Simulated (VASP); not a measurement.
Calculation: PBEsol GGA, VASP's PBE PAW potentials (set 64) (plane waves; VASP).

A VASP calculation is set up with these files.

INCAR:
```
SYSTEM = Sc
PREC = Accurate
ENCUT = 500
EDIFF = 1E-6
NELM = 100
ALGO = Normal
LREAL = .FALSE.
LASPH = .TRUE.
ISMEAR = 1
SIGMA = 0.1
GGA = PS
LMAXMIX = 4
LWAVE = .FALSE.
LCHARG = .FALSE.
IBRION = 2
ISIF = 3
NSW = 40
EDIFFG = -0.02
PSTRESS = 450
```

**KPOINTS**
```
kpoints
0
G
15 15 8
```

File POSCAR:
```
Sc
1
    1.4203677343    -2.4601488246     0.0000000000
    1.4203677343     2.4601488246    -0.0000000000
    0.0000000000    -0.0000000000     4.4402360479
Sc
2
Direct
  0.3333330000   0.6666670000   0.2500000000
  0.6666670000   0.3333330000   0.7500000000
```

POTCAR, in this order: Sc_sv (PBE.64 set). Program: vasp_std.

Q: Estimate the energy per atom (σ→0), band gap (on the k-mesh).

A: 
```
Quantity                                                     Value
------------------------  ----------------------------------------
energy per atom (σ→0)                               -5.726 eV/atom
band gap (on the k-mesh)  none (metal, semimetal or under 0.01 eV)
```

### OSZICAR
```
...
   1 F= -.27448385E+01 E0= -.27447527E+01  d E =-.274484E+01
       N       E                     dE             d eps       ncg     rms          rms(c)
DAV:   1    -0.114527004728E+02    0.77962E-02   -0.12304E-02  5012   0.246E+00    0.126E-01
DAV:   2    -0.114525660252E+02    0.13445E-03   -0.11049E-03  6012   0.642E-01    0.473E-02
DAV:   3    -0.114525199786E+02    0.46047E-04   -0.10802E-04  6572   0.170E-01    0.205E-02
DAV:   4    -0.114525179167E+02    0.20619E-05   -0.67920E-06  5506   0.341E-02    0.555E-03
DAV:   5    -0.114525179926E+02   -0.75891E-07   -0.85475E-07  2357   0.169E-02
   2 F= -.27448574E+01 E0= -.27447695E+01  d E =-.188818E-04
```

The compound is Sc in the hcp structure. This run relaxes it under an external pressure of 45 GPa, where real scandium has left hcp for another phase. F and E0 in OSZICAR include the pressure–volume term; the energy per atom in the table doesn't. Symmetry was kept, so distortions that lower it aren't found.
